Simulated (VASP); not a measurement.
# LaHg (Cmcm) in VASP: single point with PBEsol

Aim: the single point of LaHg with PBEsol.

All numbers are computed with VASP 6.6.1; they aren't measurements. Logs are shortened: lines on timing, memory, paths and dates and some standing lists are left out, and cuts for length are marked.

### Step 1. The structure

The structure is orthorhombic, space group Cmcm (No. 63). The conventional cell has a = 3.757 Å, b = 12.254 Å, c = 4.883 Å, α = 90.00°, β = 90.00°, γ = 90.00°. La (site symmetry m2m) has 7 Hg at 3.22 to 3.36 Å as nearest neighbours. Hg (site symmetry m2m) has 2 Hg at 3.04 Å and 7 La at 3.22 to 3.36 Å as nearest neighbours.

The cell comes from a database or a generator and needn't be the stable form of this composition.

### Step 2. Single point, PBEsol

File INCAR:

```
SYSTEM = LaHg
PREC = Accurate
ENCUT = 520
EDIFF = 1E-6
ISMEAR = 0
SIGMA = 0.05
LREAL = .FALSE.
LASPH = .TRUE.
NELM = 100
ALGO = Fast
ISIF = 2
LWAVE = .FALSE.
LCHARG = .FALSE.
GGA = PS
NBANDS = 31
```

File KPOINTS:

```
Automatic mesh
0
G
  8 8 8
  0 0 0
```

File POSCAR:

```
LaHg
1.0
    1.8786948964     -6.1271139950      0.0000000000
    1.8786948964      6.1271139950      0.0000000000
    0.0000000000      0.0000000000      4.8830504863
La Hg
2 2
Direct
    0.8481146462      0.1518853538      0.2500000000
    0.1518853538      0.8481146462      0.7500000000
    0.5741535979      0.4258464021      0.2500000000
    0.4258464021      0.5741535979      0.7500000000
```

Potentials or basis: VASP PAW PBE potentials, release 64 (La, Hg).

Command:

```sh
> cat potpaw_PBE.64/La/POTCAR potpaw_PBE.64/Hg/POTCAR > POTCAR
> mpirun -np 1 vasp_std > vasp.out
```

OUTCAR:

```text
SYSTEM = LaHg
   PREC = Accurate
   ENCUT = 520
   EDIFF = 1E-6
   ISMEAR = 0
   LREAL = .FALSE.
   LASPH = .TRUE.
   NELM = 100
   ISIF = 2
   GGA = PS

 ion  position               nearest neighbor table
   1  0.848  0.152  0.250-   4 3.22   4 3.22   4 3.22   4 3.22   3 3.35   3 3.35   3 3.36
   2  0.152  0.848  0.750-   3 3.22   3 3.22   3 3.22   3 3.22   4 3.35   4 3.35   4 3.36
   3  0.574  0.426  0.250-   4 3.04   4 3.04   2 3.22   2 3.22   2 3.22   2 3.22   1 3.35   1 3.35
                             1 3.36
   4  0.426  0.574  0.750-   3 3.04   3 3.04   1 3.22   1 3.22   1 3.22   1 3.22   2 3.35   2 3.35
                             2 3.36

  LATTYP: Found a base centered orthorhombic cell.
 ALAT       =     3.7573897928
 B/A-ratio  =     3.2613672432
 C/A-ratio  =     1.2995858177

  Lattice vectors:

 A1 = (   1.8786948964,  -6.1271139950,   0.0000000000)
 A2 = (   1.8786948964,   6.1271139950,   0.0000000000)
 A3 = (   0.0000000000,   0.0000000000,   4.8830504863)

Analysis of symmetry for initial positions (statically):
=====================================================================
 Subroutine PRICEL returns:
 Original cell was already a primitive cell.

 Routine SETGRP: Setting up the symmetry group for a
 base centered orthorhombic supercell.

 Subroutine GETGRP returns: Found  8 space group operations
 (whereof  4 operations were pure point group operations)
 out of a pool of  8 trial point group operations.

The static configuration has the point symmetry C_2h.
 The point group associated with its full space group is D_2h.

Analysis of symmetry for dynamics (positions and initial velocities):
=====================================================================
 Subroutine PRICEL returns:
 Original cell was already a primitive cell.

 Routine SETGRP: Setting up the symmetry group for a
 base centered orthorhombic supercell.

 Subroutine GETGRP returns: Found  8 space group operations
 (whereof  4 operations were pure point group operations)
 out of a pool of  8 trial point group operations.

The dynamic configuration has the point symmetry C_2h.
 The point group associated with its full space group is D_2h.

 Subroutine INISYM returns: Found  8 space group operations
 (whereof  4 operations are pure point group operations),
 and found     1 'primitive' translations

----------------------------------------------------------------------------------------

                                     Primitive cell

  volume of cell :     112.4174

  direct lattice vectors                    reciprocal lattice vectors
     1.878694896 -6.127113995  0.000000000     0.266142204 -0.081604488  0.000000000
     1.878694896  6.127113995  0.000000000     0.266142204  0.081604488  0.000000000
     0.000000000  0.000000000  4.883050486     0.000000000  0.000000000  0.204790019

  length of vectors
     6.408667601  6.408667601  4.883050486     0.278371990  0.278371990  0.204790019

  position of ions in fractional coordinates (direct lattice)
     0.848114646  0.151885354  0.250000000
     0.151885354  0.848114646  0.750000000
     0.574153598  0.425846402  0.250000000
     0.425846402  0.574153598  0.750000000

  ion indices of the primitive-cell ions
   primitive index   ion index
                 1           1
                 2           2
                 3           3
                 4           4

----------------------------------------------------------------------------------------

 KPOINTS: Automatic mesh

Automatic generation of k-mesh.
 Grid dimensions read from file:
 generate k-points for:    8    8    8

 Generating k-lattice:

  Cartesian coordinates                     Fractional coordinates (reciprocal lattice)
     0.033267775 -0.010200561  0.000000000     0.125000000  0.000000000  0.000000000
     0.033267775  0.010200561  0.000000000     0.000000000  0.125000000  0.000000000
     0.000000000  0.000000000  0.025598752     0.000000000  0.000000000  0.125000000

  Length of vectors
     0.034796499  0.034796499  0.025598752

  Shift w.r.t. Gamma in fractional coordinates (k-lattice)
     0.000000000  0.000000000  0.000000000

 Subroutine IBZKPT returns following result:
 ===========================================

 Found    105 irreducible k-points:

 Following reciprocal coordinates:
            Coordinates               Weight
  0.000000  0.000000  0.000000      1.000000
  0.125000  0.000000  0.000000      4.000000
  0.250000  0.000000  0.000000      4.000000
  0.375000 -0.000000  0.000000      4.000000
  0.500000  0.000000  0.000000      2.000000
  0.125000  0.125000  0.000000      2.000000
[... 16 lines left out ...]
  0.125000  0.000000  0.125000      8.000000
  0.250000  0.000000  0.125000      8.000000
 [... further k-points ...]
   k-points           NKPTS =    105   k-points in BZ     NKDIM =    105   number of bands    NBANDS=     31
   number of dos      NEDOS =    301   number of ions     NIONS =      4
   total plane-waves  NPLWV =  82944
   dimension x,y,z NGX =    48 NGY =   48 NGZ =   36
   dimension x,y,z NGXF=    96 NGYF=   96 NGZF=   72
   ions per type =               2   2
   NGX,Y,Z   is equivalent  to a cutoff of  12.45, 12.45, 12.26 a.u.
   NGXF,Y,Z  is equivalent  to a cutoff of  24.90, 24.90, 24.51 a.u.
 SYSTEM =  LaHg
   PREC   = accura    normal or accurate (medium, high low for compatibility)
   ISTART =      0    job   : 0-new  1-cont  2-samecut
   ICHARG =      2    charge: 1-file 2-atom 10-const
   ISPIN  =      1    spin polarized calculation?
   LNONCOLLINEAR =      F non collinear calculations
   LSORBIT =      F    spin-orbit coupling
   LASPH  =      T    aspherical Exc in radial PAW
   ENCUT  =  520.0 eV  38.22 Ry    6.18 a.u.  11.92 11.92  9.08*2*pi/ulx,y,z
   NELM   =    100;   NELMIN=  2; NELMDL= -5     # of ELM steps
   EDIFF  = 0.1E-05   stopping-criterion for ELM
   LREAL  =      F    real-space projection
   EDIFFG = 0.1E-04   stopping-criterion for IOM
   NSW    =      0    number of steps for IOM
   IBRION =     -1    ionic relax: 0-MD 1-quasi-New 2-CG
   NFREE  =      0    steps in history (QN), initial steepest desc. (CG)
   ISIF   =      2    stress and relaxation
   ISYM   =      2    0-nonsym 1-usesym 2-fastsym
   POTIM  = 0.5000    time-step for ionic-motion
   TEBEG  =    0.0;   TEEND  =   0.0 temperature during run
   PSTRESS=    0.0 pullay stress
   NELECT =      46.0000    total number of electrons
   NUPDOWN=      -1.0000    fix difference up-down
   EMIN   =  10.00;   EMAX   =-10.00  energy-range for DOS
   EFERMI =   0.00;   METHOD = LEGACY
   ISMEAR =     0;   SIGMA  =   0.05  broadening in eV -4-tet -1-fermi 0-gaus
   EFERMI_NEDOS =   21; number of points for ismear=-14 and -15
   IALGO  =     68    algorithm
   IMIX   =      4    mixing-type and parameters
     AMIX     =   0.40;   BMIX     =  1.00
     AMIX_MAG =   1.60;   BMIX_MAG =  1.00
  volume/ion in A,a.u.               =      28.10       189.66
  Fermi-wavevector in a.u.,A,eV,Ry     =   1.215392  2.296757 20.098216  1.477177
  Thomas-Fermi vector in A             =   2.350780
   LORBIT       =      0    0 simple, 1 ext, 2 COOP (PROOUT), +10 PAW based schemes
   GGA     = PS    functional components
   LHFCALC =     F    Hartree Fock is set to
   AEXX    =    0.0000 exact exchange contribution
   IVDW    =     0    specifies the selected vdW correction
   LEPSILON=     F    determine dielectric tensor
   LRPA    =     F    only Hartree local field effects (RPA)
 non-spin polarized calculation
 RMM-DIIS sequential band-by-band and
 Gauss-broadening in eV      SIGMA  =   0.05
  energy-cutoff  :      520.00
  volume of cell :      112.42
 maximum number of plane-waves:      3053
   NGX = 23   NGY = 23   NGZ = 19

 number of electron      46.0000000 magnetization

 Free energy of the ion-electron system (eV)
  ---------------------------------------------------
  ext. energy  EPLUGINS =         0.00000000
  ---------------------------------------------------
  free energy    TOTEN  =       -13.88577476 eV

  energy without entropy =      -13.88177479  energy(sigma->0) =      -13.88377477

 E-fermi :   6.6478     XC(G=0): -10.5538

 val. band max:        6.6447792528   @ k =  -0.2500   0.2500   0.3750
 cond. band min:       6.6578422279   @ k =   0.5000   0.2500   0.2500
 fundamental gap:      0.0130629751
 Fermi energy:         6.6478189617

 k-point     1 :       0.0000    0.0000    0.0000
  band No.  band energies     occupation
      1     -26.2714      2.00000
      2     -26.1802      2.00000
      3     -10.2262      2.00000
      4     -10.1569      2.00000
      5      -9.7763      2.00000
      6      -9.7656      2.00000
[... 23 lines left out ...]
     30       8.5217      0.00000
     31       8.5792      0.00000

 k-point     2 :       0.1250    0.0000    0.0000
  band No.  band energies     occupation
      1     -26.2583      2.00000
      2     -26.1740      2.00000
      3     -10.2006      2.00000
      4     -10.1339      2.00000
      5      -9.8587      2.00000
      6      -9.7789      2.00000
[... 23 lines left out ...]
     30       8.4820      0.00000
     31       8.6242      0.00000

 k-point     3 :       0.2500    0.0000    0.0000
  band No.  band energies     occupation
      1     -26.2249      2.00000
      2     -26.1603      2.00000
      3     -10.1707      2.00000
      4     -10.1179      2.00000
      5     -10.0713      2.00000
      6      -9.9184      2.00000
[... 23 lines left out ...]
     30       8.4819      0.00000
     31       8.5784      0.00000

 k-point     4 :       0.3750   -0.0000    0.0000
  band No.  band energies     occupation
      1     -26.1866      2.00000
      2     -26.1511      2.00000
      3     -10.3716      2.00000
      4     -10.3315      2.00000
      5      -9.9873      2.00000
      6      -9.9450      2.00000
[... 23 lines left out ...]
     30       8.4038      0.00000
     31       8.4583      0.00000

 k-point     5 :       0.5000    0.0000    0.0000
  band No.  band energies     occupation
      1     -26.1627      2.00000
      2     -26.1551      2.00000
      3     -10.4740      2.00000
      4     -10.4329      2.00000
      5      -9.9237      2.00000
      6      -9.8960      2.00000
[... 23 lines left out ...]
     30       8.4156      0.00000
     31       8.4232      0.00000
[... 542 lines left out ...]
     30       8.4205      0.00000
     31       8.4910      0.00000

 k-point    22 :       0.0000    0.0000    0.1250
  band No.  band energies     occupation
      1     -26.2674      2.00000
      2     -26.1831      2.00000
      3     -10.2147      2.00000
      4     -10.1736      2.00000
      5      -9.8026      2.00000
      6      -9.7657      2.00000
[... 23 lines left out ...]
     30       8.4781      0.00000
     31       8.6362      0.00000

 k-point    23 :       0.1250    0.0000    0.1250
  band No.  band energies     occupation
      1     -26.2546      2.00000
      2     -26.1767      2.00000
      3     -10.1947      2.00000
      4     -10.1453      2.00000
      5      -9.8552      2.00000
      6      -9.8061      2.00000
[... 23 lines left out ...]
     30       8.4984      0.00000
     31       8.5888      0.00000

 k-point    24 :       0.2500    0.0000    0.1250
  band No.  band energies     occupation
      1     -26.2221      2.00000
      2     -26.1624      2.00000
      3     -10.1703      2.00000
      4     -10.1178      2.00000
      5     -10.0738      2.00000
      6      -9.9270      2.00000
[... 23 lines left out ...]
     30       8.4216      0.00000
     31       8.5201      0.00000

 [... further k-points ...]

------------------------ aborting loop because EDIFF is reached ----------------------------------------

  FORCE on cell =-STRESS in cart. coord.  units (eV):
  Direction    XX          YY          ZZ          XY          YZ          ZX
  --------------------------------------------------------------------------------------
  -------------------------------------------------------------------------------------
  Total        0.7262361      0.7283440      0.7783537      0.0000000      0.0000000      0.0000000
  in kB       10.3503495     10.3803913     11.0931312      0.0000000      0.0000000      0.0000000
  external PRESSURE =      10.6079574 kB  Pullay stress =       0.0000000 kB

 VOLUME and BASIS-vectors are now :
 -----------------------------------------------------------------------------
  energy-cutoff  :      520.00
  volume of cell :      112.42
      direct lattice vectors                 reciprocal lattice vectors
     1.878694896 -6.127113995  0.000000000     0.266142204 -0.081604488  0.000000000
     1.878694896  6.127113995  0.000000000     0.266142204  0.081604488  0.000000000
     0.000000000  0.000000000  4.883050486     0.000000000  0.000000000  0.204790019

 POSITION                                       TOTAL-FORCE (eV/Angst)
 -----------------------------------------------------------------------------------
      1.87869     -4.26588      1.22076         0.000000     -0.002176      0.000000
      1.87869      4.26588      3.66229         0.000000      0.002176     -0.000000
      1.87869     -0.90870      1.22076         0.000000     -0.023301     -0.000000
      1.87869      0.90870      3.66229         0.000000      0.023301      0.000000
 -----------------------------------------------------------------------------------
    total drift:                                0.000000     -0.000000      0.000000

  FREE ENERGIE OF THE ION-ELECTRON SYSTEM (eV)
  ---------------------------------------------------
  free  energy   TOTEN  =       -13.8857747556 eV

  energy  without entropy=      -13.8817747913  energy(sigma->0) =      -13.88377477
```

Wall time 21 min (1 thread of Intel Xeon Platinum 8488C (Sapphire Rapids), shared host); peak memory 0.54 GiB.

Results:

| Property | Result |
| --- | --- |
| Free energy | -13.8858 eV |
| Pressure | 1.1 GPa |
| Largest force | 0.023 eV/Å |
| Band gap on the k mesh | none (metal or under the smearing width) |

Forces in eV/Å, atoms in the order of the input:
```
La   0.000 -0.002  0.000
La   0.000  0.002  0.000
Hg   0.000 -0.023  0.000
Hg   0.000  0.023  0.000
```

Levels at points of the mesh, in eV from the Fermi level:
```csv
k point,band 20,band 21,band 22,band 23,band 24,band 25,band 26,band 27
"(0.00, 0.00, 0.00)",-4.51,-0.65,-0.48,-0.24,0.67,1.10,1.47,1.51
"(0.50, 0.00, 0.00)",-2.67,-1.90,-1.36,-1.23,-0.16,0.12,0.89,1.49
"(0.50, 0.50, 0.00)",-4.66,-1.38,-0.54,-0.36,-0.10,0.89,1.47,1.64
"(0.00, 0.00, 0.50)",-5.15,-1.15,-1.15,0.23,0.23,1.39,1.40,1.54
"(0.50, 0.00, 0.50)",-4.58,-0.98,-0.98,-0.43,-0.43,0.62,0.62,1.75
"(0.50, 0.50, 0.50)",-4.91,-1.99,-1.99,0.35,0.35,1.43,1.43,1.63
```

Caveat: the PAW data sets were made with another functional, which shifts forces and pressure a little.
